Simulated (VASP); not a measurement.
# FeSb (Fm-3m) in VASP: a series of runs, part 2 of 2

VASP 6.6.1. Earlier steps stand in the parts before.

## 3. Single point, PBEsol, collinear spin, ferromagnetic start (volume scaled by 0.980)

File INCAR:

```
PREC     = Accurate       # precision mode
ENCUT    = 520            # plane-wave cutoff, eV
EDIFF    = 1E-6           # SCF threshold, eV
ISMEAR   = 0              # smearing method
SIGMA    = 0.05           # smearing width, eV
LREAL    = F              # projectors in reciprocal space
LASPH    = T              # aspherical terms in the spheres
NELM     = 150            # most SCF steps
ALGO     = Normal         # electronic algorithm
ISIF     = 2              # what is computed and relaxed
LWAVE    = F              # write WAVECAR
LCHARG   = F              # write CHGCAR
ISPIN    = 2              # spin polarisation
MAGMOM   = 2.55 0         # initial moments
LORBIT   = 11             # projections on sites
LMAXMIX  = 4              # l up to which the mixer works
GGA      = PS             # functional
NBANDS   = 18             # bands
```

File KPOINTS:

```
Automatic mesh
0
Gamma
  10 10 10
```

File POSCAR:

```
FeSb
1.0
    0.0000000000      2.6154594305      2.6154594305
    2.6154594305      0.0000000000      2.6154594305
    2.6154594305      2.6154594305      0.0000000000
Fe Sb
1 1
Direct
    0.5000000000      0.5000000000      0.5000000000
    0.0000000000      0.0000000000      0.0000000000
```

Potentials or basis: VASP PAW PBE potentials, release 64 (Fe, Sb).

Command:

```
$ cat potpaw_PBE.64/Fe/POTCAR potpaw_PBE.64/Sb/POTCAR > POTCAR
$ mpirun -np 1 vasp_std > vasp.out
```

It took 27 s on 1 thread of Intel Xeon 6975P-C (Granite Rapids), shared host; peak memory 0.2 GiB.

Results (log left out):

```yaml
Free_energy: -12.6315 eV
Pressure: 1.8 GPa
Net_moment: 2.23 μB per cell
Site_moments: Fe +2.23; Sb -0.04 μB
Valence_electrons_inside_the_program's_atomic_spheres: Fe 7.16; Sb 2.51
```

Levels at points of the mesh, in eV from the Fermi level:
Spin up:
```tsv
k point	band 5	band 6	band 7	band 8	band 9	band 10
(0.00, 0.00, 0.00)	-2.34	-2.34	2.13	2.13	2.13	7.79
(0.50, 0.00, 0.00)	-2.05	-2.05	-1.67	3.90	3.90	5.06
(0.50, 0.50, 0.00)	-1.87	-1.87	-1.45	-1.45	-1.04	2.08
```
Spin down:
| k point | band 2 | band 3 | band 4 | band 5 | band 6 | band 7 | band 8 | band 9 | band 10 | band 11 |
| --- | --- | --- | --- | --- | --- | --- | --- | --- | --- | --- |
| (0.00, 0.00, 0.00) | -0.66 | -0.66 | -0.66 | -0.56 | -0.56 | 2.20 | 2.20 | 2.20 | 8.15 | 8.44 |
| (0.50, 0.00, 0.00) | -6.46 | -2.38 | -2.38 | 0.01 | 0.01 | 0.30 | 4.74 | 4.74 | 5.10 | 6.02 |
| (0.50, 0.50, 0.00) | -5.27 | -1.64 | -1.35 | -1.35 | -0.24 | 0.29 | 0.29 | 0.55 | 2.94 | 6.28 |

Caveat: the PAW data sets were made with another functional, which shifts forces and pressure a little; spin-orbit coupling is left out, which moves the levels of the heavy elements; a cell with one magnetic atom can't hold antiferromagnetic order, which such compounds often take.

## 4. Single point, PBEsol, collinear spin, ferromagnetic start (volume scaled by 1.020)

File INCAR:

```
ALGO = Normal
EDIFF = 1E-7
ENCUT = 520
GGA = PS
ISIF = 2
ISMEAR = 0
ISPIN = 2
LASPH = True
LCHARG = False
LMAXMIX = 4
LORBIT = 11
LREAL = False
LWAVE = False
MAGMOM = 2.55 0
NBANDS = 18
NELM = 150
PREC = Accurate
SIGMA = 0.05
```

File KPOINTS:

```
k-points
0
Gamma
  10 10 10
```

File POSCAR:

```
FeSb
1.0
    0.0000000000      2.6505704582      2.6505704582
    2.6505704582      0.0000000000      2.6505704582
    2.6505704582      2.6505704582      0.0000000000
Fe Sb
1 1
Direct
    0.5000000000      0.5000000000      0.5000000000
    0.0000000000      0.0000000000      0.0000000000
```

Command:

```
$ cat potpaw_PBE.64/Fe/POTCAR potpaw_PBE.64/Sb/POTCAR > POTCAR
$ mpirun -np 1 vasp_std > vasp.out
```

Wall time 30 s (1 thread of Intel Xeon 6975P-C (Granite Rapids), shared host); peak memory 0.2 GiB.

It converged, with:

* Free energy: -12.6321 eV
* Pressure: -1.9 GPa
* Net moment: 2.33 μB per cell
* Site moments: Fe +2.35; Sb -0.04 μB
* Valence electrons inside the program's atomic spheres: Fe 7.08; Sb 2.48

Levels at points of the mesh, in eV from the Fermi level:
Spin up:
```csv
k point,band 5,band 6,band 7,band 8,band 9,band 10
"(0.00, 0.00, 0.00)",-2.42,-2.42,1.95,1.95,1.95,7.12
"(0.50, 0.00, 0.00)",-2.15,-2.15,-1.79,3.61,3.61,4.86
"(0.50, 0.50, 0.00)",-1.99,-1.99,-1.45,-1.45,-1.20,1.79
```
Spin down:
```csv
k point,band 2,band 3,band 4,band 5,band 6,band 7,band 8,band 9,band 10,band 11
"(0.00, 0.00, 0.00)",-0.61,-0.61,-0.61,-0.54,-0.54,2.01,2.01,2.01,7.50,8.42
"(0.50, 0.00, 0.00)",-6.27,-2.30,-2.30,0.03,0.03,0.29,4.47,4.47,4.90,5.86
"(0.50, 0.50, 0.00)",-5.12,-1.53,-1.36,-1.36,-0.23,0.29,0.29,0.49,2.67,6.12
```

Caveat: the PAW data sets were made with another functional, which shifts forces and pressure a little; spin-orbit coupling is left out, which moves the levels of the heavy elements; a cell with one magnetic atom can't hold antiferromagnetic order, which such compounds often take.

## 5. Single point, PBEsol, collinear spin, ferromagnetic start (volume scaled by 1.040)

File INCAR:

```
SYSTEM = FeSb
PREC = Accurate
ENCUT = 520
EDIFF = 1E-6
ISMEAR = 0
SIGMA = 0.05
LREAL = .FALSE.
LASPH = .TRUE.
NELM = 150
ALGO = Normal
ISIF = 2
LWAVE = .FALSE.
LCHARG = .FALSE.
ISPIN = 2
MAGMOM = 2.57 0
LORBIT = 11
LMAXMIX = 4
GGA = PS
NBANDS = 18
```

File KPOINTS:

```
Automatic mesh
0
G
  10 10 10
  0 0 0
```

File POSCAR:

```
FeSb
1.0
    0.0000000000      2.6677824370      2.6677824370
    2.6677824370      0.0000000000      2.6677824370
    2.6677824370      2.6677824370      0.0000000000
Fe Sb
1 1
Direct
    0.5000000000      0.5000000000      0.5000000000
    0.0000000000      0.0000000000      0.0000000000
```

Potentials or basis: VASP PAW PBE potentials, release 64 (Fe, Sb).

Command:

```
$ cat potpaw_PBE.64/Fe/POTCAR potpaw_PBE.64/Sb/POTCAR > POTCAR
$ mpirun -np 1 vasp_std > vasp.out
```

OUTCAR:

```text
SYSTEM = FeSb
   PREC = Accurate
   ENCUT = 520
   EDIFF = 1E-6
   ISMEAR = 0
   LREAL = .FALSE.
   LASPH = .TRUE.
   NELM = 150
   ISIF = 2
   ISPIN = 2
   LORBIT = 11
   GGA = PS

 ion  position               nearest neighbor table
   1  0.500  0.500  0.500-   2 2.67   2 2.67   2 2.67   2 2.67   2 2.67   2 2.67
   2  0.000  0.000  0.000-   1 2.67   1 2.67   1 2.67   1 2.67   1 2.67   1 2.67

  LATTYP: Found a face centered cubic cell.
 ALAT       =     5.3355648740

  Lattice vectors:

 A1 = (   0.0000000000,   2.6677824370,   2.6677824370)
 A2 = (   2.6677824370,   0.0000000000,   2.6677824370)
 A3 = (   2.6677824370,   2.6677824370,   0.0000000000)

[... 1220 lines left out ...]

 VOLUME and BASIS-vectors are now :
 -----------------------------------------------------------------------------
  energy-cutoff  :      520.00
  volume of cell :       37.97
      direct lattice vectors                 reciprocal lattice vectors
     0.000000000  2.667782437  2.667782437    -0.187421580  0.187421580  0.187421580
     2.667782437  0.000000000  2.667782437     0.187421580 -0.187421580  0.187421580
     2.667782437  2.667782437  0.000000000     0.187421580  0.187421580 -0.187421580

 POSITION                                       TOTAL-FORCE (eV/Angst)
 -----------------------------------------------------------------------------------
      2.66778      2.66778      2.66778         0.000000     -0.000000      0.000000
      0.00000      0.00000      0.00000        -0.000000      0.000000     -0.000000
 -----------------------------------------------------------------------------------
    total drift:                                0.000000      0.000000      0.000000

  FREE ENERGIE OF THE ION-ELECTRON SYSTEM (eV)
  ---------------------------------------------------
  free  energy   TOTEN  =       -12.6192158672 eV

  energy  without entropy=      -12.6126150366  energy(sigma->0) =      -12.61591545

 total charge

# of ion       s       p       d       tot
------------------------------------------
    1        0.392   0.347   6.311   7.050
    2        1.137   1.274   0.059   2.470
--------------------------------------------------
tot          1.529   1.621   6.370   9.520

 magnetization (x)

# of ion       s       p       d       tot
------------------------------------------
    1        0.065   0.029   2.289   2.384
    2        0.014  -0.063   0.002  -0.047
--------------------------------------------------
tot          0.080  -0.033   2.291   2.337
```

stdout:

```text
POSCAR found type information on POSCAR FeSb
 POSCAR found :  2 types and       2 ions
 scaLAPACK will be used
 -----------------------------------------------------------------------------
|                                                                             |
|                                                                             |
|     You enforced a specific xc type in the INCAR file but a different       |
|     I HOPE YOU KNOW WHAT YOU ARE DOING!                                     |
|                                                                             |
 -----------------------------------------------------------------------------

 LDA part: xc-table for (Slater+PW92), standard interpolation
 POSCAR, INCAR and KPOINTS ok, starting setup
 FFT: planning ... GRIDC
 FFT: planning ... GRID_SOFT
 FFT: planning ... GRID
 WAVECAR not read
 entering main loop
```

Wall time 25 s (1 thread of Intel Xeon 6975P-C (Granite Rapids), shared host); peak memory 0.2 GiB.

What came out:

| Property | Result |
| --- | --- |
| Free energy | -12.6192 eV |
| Pressure | -3.6 GPa |
| Net moment | 2.36 μB per cell |
| Site moments | Fe +2.38; Sb -0.05 μB |
| Valence electrons inside the program's atomic spheres | Fe 7.05; Sb 2.47 |

Caveat: the PAW data sets were made with another functional, which shifts forces and pressure a little; spin-orbit coupling is left out, which moves the levels of the heavy elements; a cell with one magnetic atom can't hold antiferromagnetic order, which such compounds often take.

## 6. Overview

| cell | gap on the mesh (eV) | pressure (GPa) | moment (μB) |
| --- | --- | --- | --- |
| a = 3.673 Å, angles 60.0°, 2 atoms | none | 3.1 | 2.05 |
| a = 3.699 Å, angles 60.0°, 2 atoms | none | 1.8 | 2.23 |
| a = 3.748 Å, angles 60.0°, 2 atoms | none | -1.9 | 2.33 |
| a = 3.773 Å, angles 60.0°, 2 atoms | none | -3.6 | 2.36 |

Alike in all rows: task single point; level PBEsol; potentials or basis VASP PAW PBE potentials, release 64 (Fe, Sb); spin collinear, ferromagnetic start; k mesh 10 × 10 × 10; cutoff (eV) 520; smearing gaussian 0.05 eV.

Caveats: the PAW data sets were made with another functional, which shifts forces and pressure a little; spin-orbit coupling is left out, which moves the levels of the heavy elements; a cell with one magnetic atom can't hold antiferromagnetic order, which such compounds often take.

Absolute energies hang on the potentials; compare differences alone.
